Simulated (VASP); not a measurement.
# CeBS2 (R-3m) in VASP: further runs

One crystal, CeBS2, is run at these levels: LDA; tasks: single point.

Everything below comes from runs of VASP 6.6.1. Logs are shortened: lines on timing, memory, paths and dates and some standing lists are left out, and cuts for length are marked.

## (1) The crystal as given

Symmetry: R-3m, No. 166, trigonal system. The conventional cell has a = 3.821 Å, b = 3.821 Å, c = 19.493 Å, α = 90.00°, β = 90.00°, γ = 120.00°. Ce (site symmetry -3m) has 6 S at 2.64 Å as nearest neighbours. Around B (site symmetry -3m) lie 6 S at 2.84 Å. S (site symmetry 3m) is surrounded by 3 Ce at 2.64 Å and 3 B at 2.84 Å.

The cell was built by a generator and needn't be a form met in nature.

## (2) Single point, LDA

INCAR

```
SYSTEM = CeBS2
PREC = Accurate
ENCUT = 520
EDIFF = 1E-7
ISMEAR = -1
SIGMA = 0.1
LREAL = .False.
LASPH = .True.
NELM = 100
ALGO = Normal
ISIF = 2
LWAVE = .False.
LCHARG = .False.
NBANDS = 22
```

KPOINTS

```
Automatic mesh
0
Gamma
  6 6 6
  0 0 0
```

POSCAR

```
CeBS2
1.0
    3.8209214700      0.0000000000      0.0000000000
   -1.9104602300      3.3090167600      0.0000000000
    0.0000000000     -2.2060074500      6.4976678700
Ce B S
1 1 2
Direct
    0.5000000000      0.0000000000      0.5000000000
    0.0000000000      0.0000000000      0.0000000000
    0.2414600000      0.4829200000      0.7243800000
    0.7585400000      0.5170800000      0.2756200000
```

Potentials or basis: VASP PAW LDA potentials, release 64 (Ce, B, S).

On the command line:

```console
$ cat potpaw_LDA.64/Ce/POTCAR potpaw_LDA.64/B/POTCAR potpaw_LDA.64/S/POTCAR > POTCAR
$ mpirun -np 1 vasp_std > vasp.out
```

OUTCAR:

```text
SYSTEM = CeBS2
   PREC = Accurate
   ENCUT = 520
   EDIFF = 1E-7
   ISMEAR = -1
   LREAL = .False.
   LASPH = .True.
   NELM = 100
   ISIF = 2

 ion  position               nearest neighbor table
   1  0.500  0.000  0.500-   4 2.64   3 2.64   4 2.64   3 2.64   3 2.64   4 2.64
   2  0.000  0.000  0.000-
   3  0.241  0.483  0.724-   1 2.64   1 2.64   1 2.64
   4  0.759  0.517  0.276-   1 2.64   1 2.64   1 2.64

  LATTYP: Found a trigonal (rhomboedric) cell.
 ALAT       =     6.8619353406
 COS(alpha) =     0.8449708834

  Lattice vectors:

 A1 = (   0.0000000000,  -2.2060074500,   6.4976678700)
 A2 = (   1.9104612400,   1.1030093100,   6.4976678700)
 A3 = (  -1.9104602300,   1.1030093100,   6.4976678700)

Analysis of symmetry for initial positions (statically):
=====================================================================
 Subroutine PRICEL returns:
 Original cell was already a primitive cell.

 Routine SETGRP: Setting up the symmetry group for a
 trigonal (rhombohedral) supercell.

 Subroutine GETGRP returns: Found 12 space group operations
 (whereof 12 operations were pure point group operations)
 out of a pool of 12 trial point group operations.

The static configuration has the point symmetry D_3d.

Analysis of symmetry for dynamics (positions and initial velocities):
=====================================================================
 Subroutine PRICEL returns:
 Original cell was already a primitive cell.

 Routine SETGRP: Setting up the symmetry group for a
 trigonal (rhombohedral) supercell.

 Subroutine GETGRP returns: Found 12 space group operations
 (whereof 12 operations were pure point group operations)
 out of a pool of 12 trial point group operations.

The dynamic configuration has the point symmetry D_3d.

 Subroutine INISYM returns: Found 12 space group operations
 (whereof 12 operations are pure point group operations),
 and found     1 'primitive' translations

----------------------------------------------------------------------------------------

                                     Primitive cell

  volume of cell :      82.1532

  direct lattice vectors                    reciprocal lattice vectors
     3.820921470  0.000000000  0.000000000     0.261716973  0.151102247  0.051300357
    -1.910460230  3.309016760  0.000000000     0.000000000  0.302204574  0.102600741
     0.000000000 -2.206007450  6.497667870     0.000000000  0.000000000  0.153901372

  length of vectors
     3.820921470  3.820922691  6.861935341     0.306527959  0.319146544  0.153901372

  position of ions in fractional coordinates (direct lattice)
     0.500000000  0.000000000  0.500000000
     0.000000000  0.000000000  0.000000000
     0.241460000  0.482920000  0.724380000
     0.758540000  0.517080000  0.275620000

  ion indices of the primitive-cell ions
   primitive index   ion index
                 1           1
                 2           2
                 3           3
                 4           4

----------------------------------------------------------------------------------------

 KPOINTS: Automatic mesh

Automatic generation of k-mesh.
 Grid dimensions read from file:
 generate k-points for:    6    6    6

 Generating k-lattice:

  Cartesian coordinates                     Fractional coordinates (reciprocal lattice)
     0.043619495  0.025183708  0.008550060     0.166666667 -0.000000000 -0.000000000
     0.000000000  0.050367429  0.017100124     0.000000000  0.166666667  0.000000000
     0.000000000  0.000000000  0.025650229     0.000000000  0.000000000  0.166666667

  Length of vectors
     0.051087993  0.053191091  0.025650229

  Shift w.r.t. Gamma in fractional coordinates (k-lattice)
     0.000000000  0.000000000  0.000000000

 Subroutine IBZKPT returns following result:
 ===========================================

 Found     32 irreducible k-points:

 Following reciprocal coordinates:
            Coordinates               Weight
  0.000000  0.000000  0.000000      1.000000
  0.166667  0.000000  0.000000      6.000000
  0.333333  0.000000  0.000000      6.000000
  0.500000  0.000000 -0.000000      3.000000
  0.000000  0.166667  0.000000      6.000000
  0.166667  0.166667  0.000000     12.000000
[... 16 lines left out ...]
  0.000000  0.333333  0.166667      6.000000
  0.166667  0.333333  0.166667     12.000000
 [... further k-points ...]
   k-points           NKPTS =     32   k-points in BZ     NKDIM =     32   number of bands    NBANDS=     22
   number of dos      NEDOS =    301   number of ions     NIONS =      4
   total plane-waves  NPLWV =  42336
   dimension x,y,z NGX =    28 NGY =   28 NGZ =   54
   dimension x,y,z NGXF=    56 NGYF=   56 NGZF=  108
   ions per type =               1   1   2
   NGX,Y,Z   is equivalent  to a cutoff of  12.18, 12.18, 13.08 a.u.
   NGXF,Y,Z  is equivalent  to a cutoff of  24.37, 24.37, 26.17 a.u.
 SYSTEM =  CeBS2
   PREC   = accura    normal or accurate (medium, high low for compatibility)
   ISTART =      0    job   : 0-new  1-cont  2-samecut
   ICHARG =      2    charge: 1-file 2-atom 10-const
   ISPIN  =      1    spin polarized calculation?
   LNONCOLLINEAR =      F non collinear calculations
   LSORBIT =      F    spin-orbit coupling
   LASPH  =      T    aspherical Exc in radial PAW
   ENCUT  =  520.0 eV  38.22 Ry    6.18 a.u.   7.10  7.10 12.76*2*pi/ulx,y,z
   NELM   =    100;   NELMIN=  2; NELMDL= -5     # of ELM steps
   EDIFF  = 0.1E-06   stopping-criterion for ELM
   LREAL  =      F    real-space projection
   EDIFFG = 0.1E-05   stopping-criterion for IOM
   NSW    =      0    number of steps for IOM
   IBRION =     -1    ionic relax: 0-MD 1-quasi-New 2-CG
   NFREE  =      0    steps in history (QN), initial steepest desc. (CG)
   ISIF   =      2    stress and relaxation
   ISYM   =      2    0-nonsym 1-usesym 2-fastsym
   POTIM  = 0.5000    time-step for ionic-motion
   TEBEG  =    0.0;   TEEND  =   0.0 temperature during run
   PSTRESS=    0.0 pullay stress
   NELECT =      27.0000    total number of electrons
   NUPDOWN=      -1.0000    fix difference up-down
   EMIN   =  10.00;   EMAX   =-10.00  energy-range for DOS
   EFERMI =   0.00;   METHOD = LEGACY
   ISMEAR =    -1;   SIGMA  =   0.10  broadening in eV -4-tet -1-fermi 0-gaus
   EFERMI_NEDOS =   21; number of points for ismear=-14 and -15
   IALGO  =     38    algorithm
   IMIX   =      4    mixing-type and parameters
     AMIX     =   0.40;   BMIX     =  1.00
     AMIX_MAG =   1.60;   BMIX_MAG =  1.00
  volume/ion in A,a.u.               =      20.54       138.60
  Fermi-wavevector in a.u.,A,eV,Ry     =   1.129764  2.134945 17.366036  1.276368
  Thomas-Fermi vector in A             =   2.266459
   LORBIT       =      0    0 simple, 1 ext, 2 COOP (PROOUT), +10 PAW based schemes
   GGA     = CA    functional components
   LHFCALC =     F    Hartree Fock is set to
   AEXX    =    0.0000 exact exchange contribution
   IVDW    =     0    specifies the selected vdW correction
   LEPSILON=     F    determine dielectric tensor
   LRPA    =     F    only Hartree local field effects (RPA)
 non-spin polarized calculation
  energy-cutoff  :      520.00
  volume of cell :       82.15
 maximum number of plane-waves:      2231
   NGX = 15   NGY = 15   NGZ = 25

 number of electron      26.9999999 magnetization

 Free energy of the ion-electron system (eV)
  ---------------------------------------------------
  ext. energy  EPLUGINS =         0.00000000
  ---------------------------------------------------
  free energy    TOTEN  =       -23.78554049 eV

  energy without entropy =      -23.56714531  energy(sigma->0) =      -23.67634290

 E-fermi :   6.0447     XC(G=0): -10.2331

 val. band max:        6.0416577849   @ k =   0.1667   0.1667   0.3333
 cond. band min:       6.0470816088   @ k =   0.1667   0.1667   0.1667
 fundamental gap:      0.0054238239
 Fermi energy:         6.0446548746

 k-point     1 :       0.0000    0.0000    0.0000
  band No.  band energies     occupation
      1     -28.3782      2.00000
      2     -12.1414      2.00000
      3     -11.0452      2.00000
      4     -11.0452      2.00000
      5      -7.7223      2.00000
      6      -5.8121      2.00000
[... 14 lines left out ...]
     21       7.6764      0.00000
     22       7.6764      0.00000

 k-point     2 :       0.1667    0.0000    0.0000
  band No.  band energies     occupation
      1     -28.3494      2.00000
      2     -12.0091      2.00000
      3     -11.5291      2.00000
      4     -11.1144      2.00000
      5      -7.2294      2.00000
      6      -6.0994      2.00000
[... 14 lines left out ...]
     21       7.3749      0.00000
     22       7.6856      0.00000

 k-point     3 :       0.3333    0.0000    0.0000
  band No.  band energies     occupation
      1     -28.2910      2.00000
      2     -12.2947      2.00000
      3     -11.6655      2.00000
      4     -11.2479      2.00000
      5      -7.0483      2.00000
      6      -6.0296      2.00000
[... 14 lines left out ...]
     21       7.1946      0.00002
     22       7.3858      0.00000

 k-point     4 :       0.5000    0.0000   -0.0000
  band No.  band energies     occupation
      1     -28.2614      2.00000
      2     -12.5983      2.00000
      3     -11.4797      2.00000
      4     -11.3124      2.00000
      5      -7.3377      2.00000
      6      -5.6387      2.00000
[... 14 lines left out ...]
     21       7.0940      0.00006
     22       7.1511      0.00003

 k-point     5 :       0.0000    0.1667    0.0000
  band No.  band energies     occupation
      1     -28.3495      2.00000
      2     -12.0114      2.00000
      3     -11.5282      2.00000
      4     -11.1145      2.00000
      5      -7.1960      2.00000
      6      -6.1448      2.00000
[... 417 lines left out ...]
 k-point    22 :       0.5000    0.1667    0.1667
  band No.  band energies     occupation
      1     -28.2615      2.00000
      2     -12.4174      2.00000
      3     -11.6219      2.00000
      4     -11.4618      2.00000
      5      -6.8932      2.00000
      6      -6.0418      2.00000
[... 14 lines left out ...]
     21       7.3567      0.00000
     22       7.7671      0.00000

 k-point    23 :       0.0000    0.3333    0.1667
  band No.  band energies     occupation
      1     -28.2910      2.00000
      2     -12.2955      2.00000
      3     -11.6711      2.00000
      4     -11.2482      2.00000
      5      -6.9846      2.00000
      6      -6.0851      2.00000
[... 14 lines left out ...]
     21       6.9985      0.00014
     22       7.4120      0.00000

 k-point    24 :       0.1667    0.3333    0.1667
  band No.  band energies     occupation
      1     -28.2614      2.00000
      2     -12.4163      2.00000
      3     -11.6248      2.00000
      4     -11.4629      2.00000
      5      -6.9267      2.00000
      6      -5.9792      2.00000
[... 14 lines left out ...]
     21       7.3333      0.00001
     22       7.6082      0.00000

 [... further k-points ...]

------------------------ aborting loop because EDIFF is reached ----------------------------------------

  FORCE on cell =-STRESS in cart. coord.  units (eV):
  Direction    XX          YY          ZZ          XY          YZ          ZX
  --------------------------------------------------------------------------------------
  -------------------------------------------------------------------------------------
  Total        3.7859158      3.7859197      0.4279825      0.0000006      0.0000002      0.0000000
  in kB       73.8340937     73.8341696      8.3466453      0.0000113      0.0000048      0.0000004
  external PRESSURE =      52.0049695 kB  Pullay stress =       0.0000000 kB

 VOLUME and BASIS-vectors are now :
 -----------------------------------------------------------------------------
  energy-cutoff  :      520.00
  volume of cell :       82.15
      direct lattice vectors                 reciprocal lattice vectors
     3.820921470  0.000000000  0.000000000     0.261716973  0.151102247  0.051300357
    -1.910460230  3.309016760  0.000000000     0.000000000  0.302204574  0.102600741
     0.000000000 -2.206007450  6.497667870     0.000000000  0.000000000  0.153901372

 POSITION                                       TOTAL-FORCE (eV/Angst)
 -----------------------------------------------------------------------------------
      1.91046     -1.10300      3.24883         0.000000      0.000000      0.000000
      0.00000      0.00000      0.00000         0.000000      0.000000      0.000000
      0.00000      0.00000      4.70678         0.000000      0.000001      1.628811
      1.91046      1.10301      1.79089        -0.000000     -0.000001     -1.628811
 -----------------------------------------------------------------------------------
    total drift:                               -0.000000     -0.000000      0.000000

  FREE ENERGIE OF THE ION-ELECTRON SYSTEM (eV)
  ---------------------------------------------------
  free  energy   TOTEN  =       -23.7855404931 eV

  energy  without entropy=      -23.5671453058  energy(sigma->0) =      -23.67634290
```

Wall time 40 s (1 thread of Intel Xeon 6975P-C (Granite Rapids), shared host); peak memory 0.21 GiB.

What came out:

```
Free energy            : -23.7855 eV
Pressure               : 5.2 GPa
Largest force          : 1.629 eV/Å
Band gap on the k mesh : none (metal or under the smearing width)
```

Forces on the atoms (eV/Å):
```
Ce   0.000  0.000  0.000
B    0.000  0.000  0.000
S    0.000  0.000  1.629
S    0.000  0.000 -1.629
```

Stress tensor (GPa, compression positive):
```
7.38 0.00 0.00
0.00 7.38 0.00
0.00 0.00 0.83
```

Levels at points of the mesh, in eV from the Fermi level:
```tsv
k point	band 11	band 12	band 13	band 14	band 15	band 16
(0.00, 0.00, 0.00)	-2.60	-2.60	-2.52	0.26	0.46	0.46
(0.50, 0.00, 0.00)	-2.62	-2.46	-1.41	0.31	0.33	0.50
(0.00, 0.50, 0.00)	-3.52	-3.07	-2.96	0.14	0.27	0.30
(0.00, 0.00, 0.50)	-2.54	-2.54	-1.14	0.24	0.49	0.49
```

Caveat: the run has no spin polarisation; without U or exact exchange the f levels are misplaced, which can close gaps and shift moments and volumes; forces of over 1 eV/Å show positions far from the minimum, so gaps and moduli don't describe the material at rest.

## (3) Single point, LDA, collinear spin, twin_end start

INCAR

```
SYSTEM = CeBS2
ALGO = Fast
EDIFF = 1E-6
ENCUT = 520
GGA = CA
ISIF = 2
ISMEAR = -1
ISPIN = 2
LASPH = .True.
LCHARG = .False.
LMAXMIX = 6
LORBIT = 11
LREAL = .False.
LWAVE = .False.
MAGMOM = 0.61 0.04 0 0
NBANDS = 26
NELM = 150
PREC = Accurate
SIGMA = 0.1
```

KPOINTS

```
k-points
0
Gamma
  6 6 6
  0 0 0
```

POSCAR is that of step 2.

Potentials or basis: VASP PAW LDA potentials, release 64 (Ce, B, S).

On the command line:

```console
$ cat potpaw_LDA.64/Ce/POTCAR potpaw_LDA.64/B/POTCAR potpaw_LDA.64/S/POTCAR > POTCAR
$ mpirun -np 1 vasp_std > vasp.out
```

Run time: 2.7 min. Hardware: 1 thread of Intel Xeon 6975P-C (Granite Rapids), shared host; peak memory 0.27 GiB.

It converged, with:

| Item | Value |
| --- | --- |
| Free energy | -23.7855 eV |
| Pressure | 5.2 GPa |
| Largest force | 1.629 eV/Å |
| Band gap on the k mesh | none (metal or under the smearing width) |
| Net moment | 0.00 μB per cell |
| Valence electrons inside the program's atomic spheres | Ce 9.91; B 1.30; S 3.74 |

Forces in eV/Å, atoms in the order of the input:
```
Ce   0.000  0.000  0.000
B    0.000  0.000  0.000
S    0.000  0.000  1.629
S    0.000  0.000 -1.629
```

Stress tensor (GPa, compression positive):
```
7.41 0.00 0.00
0.00 7.41 0.00
0.00 0.00 0.87
```

Levels at points of the mesh, in eV from the Fermi level:
Spin up:
```csv
k point,band 11,band 12,band 13,band 14,band 15,band 16
"(0.00, 0.00, 0.00)",-2.60,-2.60,-2.52,0.26,0.46,0.46
"(0.50, 0.00, 0.00)",-2.62,-2.46,-1.41,0.31,0.33,0.50
"(0.00, 0.50, 0.00)",-3.52,-3.07,-2.96,0.14,0.27,0.30
"(0.00, 0.00, 0.50)",-2.54,-2.54,-1.14,0.24,0.49,0.49
```
Spin down:
```csv
k point,band 10,band 11,band 12,band 13,band 14,band 15,band 16,band 17
"(0.00, 0.00, 0.00)",-3.32,-2.60,-2.60,-2.52,0.26,0.46,0.46,0.76
"(0.50, 0.00, 0.00)",-4.24,-2.62,-2.46,-1.41,0.31,0.33,0.50,0.55
"(0.00, 0.50, 0.00)",-3.71,-3.52,-3.07,-2.96,0.14,0.27,0.30,0.37
"(0.00, 0.00, 0.50)",-4.20,-2.54,-2.54,-1.14,0.24,0.49,0.49,0.76
```

Caveat: the magnetic or orbital state may not be the lowest; spin-orbit coupling is left out, which moves the levels of the heavy elements; without U or exact exchange the f levels are misplaced, which can close gaps and shift moments and volumes; forces of over 1 eV/Å show positions far from the minimum, so gaps and moduli don't describe the material at rest. With open d or f shells a metallic result of LDA can be an artefact of self-interaction; +U or a hybrid may open a gap.

[end of part 1 of 3]
